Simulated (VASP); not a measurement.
Level of theory: PBE GGA, VASP's PBE PAW potentials (set 64) (plane waves; VASP).

A VASP calculation is set up with these files.

### KPOINTS
```
Automatic mesh
0
Gamma
7 7 7
0 0 0
```

**POSCAR**
```
BAs
1
    0.0000000000     2.3900000000     2.3900000000
    2.3900000000     0.0000000000     2.3900000000
    2.3900000000     2.3900000000     0.0000000000
B As
1 1
Direct
 -0.0146443515   0.0146443515   0.0355648536
  0.2500000000   0.2500000000   0.2500000000
```

INCAR:
```
! general
SYSTEM   =  BAs
PREC     =  Accurate
ENCUT    =  520
LREAL    =  .FALSE.
LASPH    =  .TRUE.

! electronic loop
EDIFF    =  1E-6
NELM     =  100
ALGO     =  Normal
LMAXMIX  =  4

! smearing
ISMEAR   =  0
SIGMA    =  0.05

! functional
GGA      =  PE

! ions
IBRION   =  2
NSW      =  40
ISIF     =  3
EDIFFG   =  -0.01

! output
LWAVE    =  .FALSE.
LCHARG   =  .FALSE.
```

POTCAR, in this order: B As (PBE.64 set). Program: vasp_std.

Output

File OUTCAR:
```
 ion  position               nearest neighbor table
   1  0.985  0.015  0.036-   2 1.97   2 2.03   2 2.11   2 2.17
   2  0.250  0.250  0.250-   1 1.97   1 2.03   1 2.11   1 2.17
  LATTYP: Found a face centered cubic cell.
 ALAT       =     4.7800000000
 Subroutine PRICEL returns:
 Original cell was already a primitive cell.
 Subroutine GETGRP returns: Found  1 space group operations
The static configuration has the point symmetry C_1 .
The dynamic configuration has the point symmetry C_1 .
 Subroutine INISYM returns: Found  1 space group operations
 Subroutine IBZKPT returns following result:
 Found    172 irreducible k-points:

 Following reciprocal coordinates:
            Coordinates               Weight
  0.000000  0.000000  0.000000      1.000000
  0.142857  0.000000  0.000000      2.000000
  0.000000  0.142857  0.000000      2.000000
  0.000000  0.000000  0.142857      2.000000
  0.142857  0.142857  0.142857      2.000000
  0.285714  0.000000  0.000000      2.000000
  0.000000  0.285714  0.000000      2.000000
  0.000000  0.000000  0.285714      2.000000
  0.285714  0.285714  0.285714      2.000000
  0.428571  0.000000  0.000000      2.000000
  0.000000  0.428571  0.000000      2.000000
  0.000000  0.000000  0.428571      2.000000
  0.428571  0.428571  0.428571      2.000000
  0.142857  0.142857  0.000000      2.000000
  0.000000  0.142857  0.142857      2.000000
  0.142857  0.000000  0.142857      2.000000
  0.285714  0.142857  0.000000      2.000000
  0.000000  0.285714  0.142857      2.000000
  0.142857  0.000000  0.285714      2.000000
  0.142857  0.142857 -0.142857      2.000000
  0.285714  0.142857  0.285714      2.000000
  0.142857  0.285714  0.000000      2.000000
  0.142857 -0.142857 -0.142857      2.000000
  0.285714  0.285714  0.142857      2.000000
...
```

### OSZICAR
```
       N       E                     dE             d eps       ncg     rms          rms(c)
DAV:   1     0.130838132326E+02    0.13084E+02   -0.38135E+03  2752   0.870E+02
DAV:   2    -0.115813014456E+02   -0.24665E+02   -0.23622E+02  4040   0.106E+02
DAV:   3    -0.119041312722E+02   -0.32283E+00   -0.32283E+00  3136   0.167E+01
DAV:   4    -0.119046258881E+02   -0.49462E-03   -0.49462E-03  4184   0.702E-01
DAV:   5    -0.119046260689E+02   -0.18080E-06   -0.18035E-06  3144   0.965E-03    0.497E+00
DAV:   6    -0.113246361218E+02    0.57999E+00   -0.19028E+00  2880   0.711E+00    0.245E+00
DAV:   7    -0.112664231711E+02    0.58213E-01   -0.19862E-01  3976   0.273E+00    0.977E-01
DAV:   8    -0.112591698845E+02    0.72533E-02   -0.22721E-02  2872   0.105E+00    0.120E-01
DAV:   9    -0.112594900619E+02   -0.32018E-03   -0.59800E-04  3768   0.200E-01    0.689E-02
DAV:  10    -0.112596780288E+02   -0.18797E-03   -0.30728E-04  3240   0.130E-01    0.173E-02
DAV:  11    -0.112596832882E+02   -0.52594E-05   -0.10502E-05  4320   0.258E-02    0.142E-02
DAV:  12    -0.112596829273E+02    0.36092E-06   -0.26789E-06  2848   0.116E-02
   1 F= -.11259683E+02 E0= -.11259655E+02  d E =-.112597E+02
       N       E                     dE             d eps       ncg     rms          rms(c)
DAV:   1    -0.113188093408E+02   -0.59126E-01   -0.21835E+01  2768   0.359E+01    0.148E+00
DAV:   2    -0.113206398959E+02   -0.18306E-02   -0.56748E-01  3752   0.618E+00    0.929E-01
DAV:   3    -0.112993505643E+02    0.21289E-01   -0.46680E-02  3440   0.145E+00    0.219E-01
DAV:   4    -0.112987235637E+02    0.62700E-03   -0.47582E-03  3808   0.545E-01    0.996E-02
DAV:   5    -0.112987234210E+02    0.14262E-06   -0.14316E-04  3440   0.102E-01    0.374E-02
DAV:   6    -0.112987250557E+02   -0.16346E-05   -0.12755E-05  3336   0.280E-02    0.821E-03
DAV:   7    -0.112987254263E+02   -0.37058E-06   -0.10021E-06  1840   0.840E-03
   2 F= -.11298725E+02 E0= -.11298725E+02  d E =-.390425E-01
       N       E                     dE             d eps       ncg     rms          rms(c)
DAV:   1    -0.114033560603E+02   -0.10463E+00   -0.51094E+00  2752   0.173E+01    0.724E-01
DAV:   2    -0.114008461749E+02    0.25099E-02   -0.11499E-01  3720   0.283E+00    0.400E-01
DAV:   3    -0.113956828708E+02    0.51633E-02   -0.15158E-02  3472   0.840E-01    0.810E-02
DAV:   4    -0.113957096687E+02   -0.26798E-04   -0.96021E-04  3328   0.260E-01    0.690E-02
DAV:   5    -0.113957102320E+02   -0.56337E-06   -0.20658E-05  3768   0.350E-02    0.274E-02
DAV:   6    -0.113957110597E+02   -0.82767E-06   -0.29205E-06  2984   0.134E-02
   3 F= -.11395711E+02 E0= -.11395711E+02  d E =-.136028E+00
       N       E                     dE             d eps       ncg     rms          rms(c)
DAV:   1    -0.113957329046E+02   -0.22673E-04   -0.24278E-03  2752   0.379E-01    0.154E-02
DAV:   2    -0.113957327626E+02    0.14199E-06   -0.59494E-05  3720   0.643E-02    0.885E-03
DAV:   3    -0.113957307443E+02    0.20183E-05   -0.66300E-06  3384   0.175E-02    0.178E-03
DAV:   4    -0.113957308195E+02   -0.75149E-07   -0.43455E-07  1424   0.561E-03
   4 F= -.11395731E+02 E0= -.11395731E+02  d E =-.136048E+00
       N       E                     dE             d eps       ncg     rms          rms(c)
DAV:   1    -0.114109356954E+02   -0.15205E-01   -0.67762E-01  3144   0.635E+00    0.354E-01
DAV:   2    -0.114075110363E+02    0.34247E-02   -0.17330E-02  4024   0.110E+00    0.193E-01
DAV:   3    -0.114056428744E+02    0.18682E-02   -0.53343E-03  3640   0.536E-01    0.307E-02
DAV:   4    -0.114056662371E+02   -0.23363E-04   -0.33748E-04  3120   0.157E-01    0.189E-02
DAV:   5    -0.114056640381E+02    0.21990E-05   -0.10468E-05  3840   0.233E-02    0.453E-03
DAV:   6    -0.114056642605E+02   -0.22245E-06   -0.91080E-07  1616   0.803E-03
   5 F= -.11405664E+02 E0= -.11405664E+02  d E =-.993344E-02
       N       E                     dE             d eps       ncg     rms          rms(c)
DAV:   1    -0.114061627255E+02   -0.49869E-03   -0.16834E-02  3144   0.100E+00    0.559E-02
DAV:   2    -0.114060766498E+02    0.86076E-04   -0.43299E-04  4032   0.173E-01    0.306E-02
DAV:   3    -0.114060293564E+02    0.47293E-04   -0.13300E-04  3656   0.844E-02    0.482E-03
DAV:   4    -0.114060298482E+02   -0.49181E-06   -0.82858E-06  3192   0.246E-02
   6 F= -.11406030E+02 E0= -.11406030E+02  d E =-.102990E-01
       N       E                     dE             d eps       ncg     rms          rms(c)
DAV:   1    -0.114083037152E+02   -0.22744E-02   -0.10846E-01  3680   0.229E+00    0.183E-01
DAV:   2    -0.114073575564E+02    0.94616E-03   -0.33213E-03  3456   0.490E-01    0.986E-02
DAV:   3    -0.114068722934E+02    0.48526E-03   -0.15347E-03  3928   0.282E-01    0.154E-02
DAV:   4    -0.114068765958E+02   -0.43025E-05   -0.75308E-05  2936   0.755E-02    0.773E-03
DAV:   5    -0.114068761581E+02    0.43769E-06   -0.31325E-06  3576   0.130E-02
   7 F= -.11406876E+02 E0= -.11406876E+02  d E =-.846310E-03
       N       E                     dE             d eps       ncg     rms          rms(c)
DAV:   1    -0.114071775178E+02   -0.30092E-03   -0.93336E-03  3680   0.671E-01    0.539E-02
DAV:   2    -0.114070951153E+02    0.82403E-04   -0.28505E-04  3472   0.144E-01    0.291E-02
DAV:   3    -0.114070524614E+02    0.42654E-04   -0.13266E-04  3936   0.831E-02    0.450E-03
DAV:   4    -0.114070527736E+02   -0.31217E-06   -0.65549E-06  2920   0.223E-02
   8 F= -.11407053E+02 E0= -.11407053E+02  d E =-.102293E-02
       N       E                     dE             d eps       ncg     rms          rms(c)
DAV:   1    -0.114070773506E+02   -0.24889E-04   -0.19453E-03  2920   0.327E-01    0.177E-02
DAV:   2    -0.114070728829E+02    0.44677E-05   -0.50175E-05  3672   0.603E-02    0.945E-03
DAV:   3    -0.114070690170E+02    0.38659E-05   -0.11807E-05  3776   0.249E-02    0.147E-03
DAV:   4    -0.114070690466E+02   -0.29614E-07   -0.65880E-07  1520   0.727E-03
   9 F= -.11407069E+02 E0= -.11407069E+02  d E =-.162731E-04
       N       E                     dE             d eps       ncg     rms          rms(c)
DAV:   1    -0.114070730706E+02   -0.40536E-05   -0.16256E-04  2896   0.945E-02    0.510E-03
DAV:   2    -0.114070727333E+02    0.33732E-06   -0.41798E-06  3632   0.174E-02
  10 F= -.11407073E+02 E0= -.11407073E+02  d E =-.199597E-04
```

**OUTCAR**
```
------------------------ aborting loop because EDIFF is reached ----------------------------------------
  FORCE on cell =-STRESS in cart. coord.  units (eV):
  Direction    XX          YY          ZZ          XY          YZ          ZX
  --------------------------------------------------------------------------------------
  Total        0.0060105     -0.0027728     -0.0038414     -0.0044148     -0.0017983     -0.0021809
  in kB        0.3447304     -0.1590304     -0.2203222     -0.2532090     -0.1031376     -0.1250832
  external PRESSURE =      -0.0115407 kB  Pullay stress =       0.0000000 kB
  volume of cell :       27.93
      direct lattice vectors                 reciprocal lattice vectors
    -0.000056925  2.408469812  2.408574280    -0.207658146  0.207592831  0.207594641
     2.407847729 -0.000015965  2.408600282     0.207643924 -0.207602567  0.207598471
     2.407782650  2.408401258  0.000138955     0.207665434  0.207613087 -0.207599174
  FREE ENERGIE OF THE ION-ELECTRON SYSTEM (eV)
  ---------------------------------------------------
  free  energy   TOTEN  =       -11.4070727333 eV

  energy  without entropy=      -11.4070727333  energy(sigma->0) =      -11.40707273

 reached required accuracy - stopping structural energy minimisation
```
(Selected blocks of OUTCAR.)

**CONTCAR**
```
BAs
   1.00000000000000
    -0.0000569250825873    2.4084698118185277    2.4085742798070231
     2.4078477289346494   -0.0000159648938930    2.4086002824297452
     2.4077826498022707    2.4084012580988565    0.0001389553243360
  B               As
     1     1
Direct
     0.9926451404854253    0.0072991447712887    0.0178171836361882
     0.2427105080145718    0.2573452067287143    0.2677476699638122
```

Energy and stress use the plane-wave basis of the starting cell.

The compound is BAs in the zinc blende structure. In the starting cell atoms are displaced from their ideal sites. This run relaxes it.
